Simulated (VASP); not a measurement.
Wanted: the native input for a VASP 6.6.1 run.

| Item | Value |
| --- | --- |
| Task | relaxation of the atoms |
| Functional | PBE |
| Potentials or basis | VASP PAW PBE potentials, release 64 (Ru_pv, Rh_pv) |
| Cutoff | 520 eV |
| k mesh | 14 × 14 × 1 |
| Occupations | methfessel-paxton, width 0.1 eV |
| Spin | no spin polarisation |
| Dipole correction | yes |
| Atoms held fixed (from 0) | [0] |
| Further INCAR settings | ALGO = Normal; EDIFF = 1e-06; IBRION = 2; EDIFFG = -0.02; NSW = 90 |

The structure of Ru4Rh (an interface model) lies in POSCAR:

```
Ru4Rh
1.0
    2.7193470000      0.0000000000      0.0000000000
   -1.3596735000      2.3550235400      0.0000000000
    0.0000000000      0.0000000000     21.2445491100
Ru Rh
4 1
Selective dynamics
Direct
    0.3333330000      0.6666670000      0.2824253900  F F F
    0.6666670000      0.3333330000      0.3835422900  T T T
    0.3333330000      0.6666670000      0.4846592000  T T T
    0.6666670000      0.3333330000      0.5857761000  T T T
    0.6666670000      0.3333330000      0.7175746100  T T T
```

The cell was built by a generator and needn't be a form met in nature.

These files were run (other wordings do the same):

INCAR

```
PREC = Accurate
ENCUT = 520
EDIFF = 1E-6
ISMEAR = 1
SIGMA = 0.1
LREAL = False
LASPH = True
NELM = 120
ALGO = Normal
ISIF = 2
LWAVE = False
LCHARG = False
LDIPOL = True
IDIPOL = 3
DIPOL = 0.5 0.5 0.491
GGA = PE
IBRION = 2
NSW = 90
EDIFFG = -0.02
KPAR = 2
```

KPOINTS

```
regular mesh
0
Gamma
  14 14 1
```

Potentials or basis: VASP PAW PBE potentials, release 64 (Ru_pv, Rh_pv).

Run with:

```sh
$ cat potpaw_PBE.64/Ru_pv/POTCAR potpaw_PBE.64/Rh_pv/POTCAR > POTCAR
$ mpirun -np 2 vasp_std > vasp.out
```

Results of the run:

```yaml
Energy_gained_by_relaxing: 100.7 meV/atom
Ionic_steps: 20
Band_gap_on_the_k_mesh: none (metal or under the smearing width)
```

It took 15 min on 2 MPI ranks on Intel(R) Xeon(R) 6975P-C (Granite Rapids), on a shared host, peak memory 0.31 GiB a rank.
